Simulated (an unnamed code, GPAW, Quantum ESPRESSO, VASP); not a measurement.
Code comparison for Rb2MnF5 (P1, 8 atoms in the cell)

Self-consistent single point, at a second geometry (atoms moved at random). First geometry:

```
CELL_PARAMETERS angstrom
      5.98546     0.00000     0.00000
      0.00000     5.98546     0.00000
      0.00000     0.00000     4.16372
ATOMIC_POSITIONS crystal
  Rb 0.00000 0.50000 0.50000
  Rb 0.50000 0.00000 0.50000
  Mn 0.00000 0.00000 0.00000
  F  0.00000 0.00000 0.50000
  F  0.77948 0.77948 0.00000
  F  0.22052 0.22052 0.00000
  F  0.22052 0.77948 0.00000
  F  0.77948 0.22052 0.00000
```
All runs started spin-polarised (each program seeds the moments in its own way) and ended ferromagnetic, the only order that this cell with one Mn atom can hold.

Second geometry:
```yaml
crystal:
  lattice:
    - [5.98546, 0.00000, 0.00000]
    - [0.00000, 5.98546, 0.00000]
    - [0.00000, 0.00000, 4.16372]
  atoms:
    - { symbol: Rb, position: [0.99704, 0.49425, 0.48684] }
    - { symbol: Rb, position: [0.50262, 0.99871, 0.51127] }
    - { symbol: Mn, position: [0.99718, 0.99135, 0.01127] }
    - { symbol: F, position: [0.00423, 0.00330, 0.50960] }
    - { symbol: F, position: [0.79089, 0.77864, 0.00390] }
    - { symbol: F, position: [0.20690, 0.22324, 0.99475] }
    - { symbol: F, position: [0.22634, 0.78672, 0.99171] }
    - { symbol: F, position: [0.77481, 0.22380, 0.99067] }
```

Shared settings, as the unnamed code writes them: kpoints.mp_grid.grid = 3 3 4; scf.occupations.method = fermi_dirac; scf.occupations.width = 0.0037 Ry. Potentials and cutoffs stand in the table.

```csv
code,model,ΔF from the first geometry (meV/atom),pressure (GPa),largest force (eV/Å),gap on the mesh (eV),size of the net moment (μB/atom),cutoff
GPAW,"PBEsol, GPAW PAW datasets PBEsol (made by gpaw-setup)",16.2,–,2.234,0.300,0.50,900 eV
unnamed code,"PBEsol, PAW files made with PBE",14.5,0.49,2.186,–,0.50,default
VASP,"PBEsol, VASP's PBE PAW potentials (set 64)",15.5,-5.28,2.265,0.275,0.50,400 eV
Quantum ESPRESSO,"PBEsol, GBRV 1.5 ultrasoft (PBESOL) pseudopotentials",14.7,0.73,2.203,0.290,0.50,50 Ry
```

Size of the force on each atom (eV/Å): Sizes of forces hide their directions.

| code | Rb1 | Rb2 | Mn3 | F4 | F5 | F6 | F7 | F8 |
|---|---|---|---|---|---|---|---|---|
| GPAW | 0.123 | 0.129 | 2.234 | 0.300 | 1.423 | 0.237 | 0.730 | 0.392 |
| unnamed code | 0.123 | 0.127 | 2.186 | 0.315 | 1.187 | 0.296 | 0.504 | 0.523 |
| VASP | 0.123 | 0.127 | 2.265 | 0.328 | 1.317 | 0.266 | 0.586 | 0.489 |
| Quantum ESPRESSO | 0.123 | 0.127 | 2.203 | 0.315 | 1.213 | 0.288 | 0.517 | 0.516 |

A dash marks a value that a program does not give, or that is left out as unsure.

No gap is tabulated for the unnamed code: it is not read from that output, or partly filled or unconverged empty levels leave it unsure.

Gaps are read on the mesh.

On the unnamed code's run: with one magnetic atom in the cell only a parallel order is possible.

The spread over the programs that give each value: ΔF from the first geometry within 1.7 meV/atom; pressure within 6.01 GPa; largest force within 0.079 eV/Å; gap on the mesh within 0.025 eV; size of the net moment within 0.00 μB/atom.

The unnamed code's pressure is given at a fixed set of plane waves, as the other plane-wave codes print theirs; with its correction for the finite basis it is 0.79 GPa (the shift of 0.30 GPa shows how far the cutoff is from converged). The pressure of GPAW is left out: its cutoff lies under the one at which its stress was checked. In the pressure, VASP (by 5.77) lies more than 1 GPa from the median of the plane-wave programs. In the force vectors, GPAW (by 0.190) lies more than 0.08 eV/Å from the median of the plane-wave programs.

The shared mesh is coarse (it stands for a supercell whose shortest vector is 17 Å), so the values are not converged in it.

VASP's run is marked for a possible Pulay error in its stress at this cutoff; no cutoff test was made.

The starting cell comes from a database of computed structures (which also holds hypothetical and non-ambient phases and stackings), without a prior relaxation at this level. For this run, on top of that: atoms moved at random.

Left out of this page: CP2K (unsound by tests on forces, stress, charge or solver warnings); SIESTA (not drawn, or without a comparable value).

Keys are those of the unnamed code.
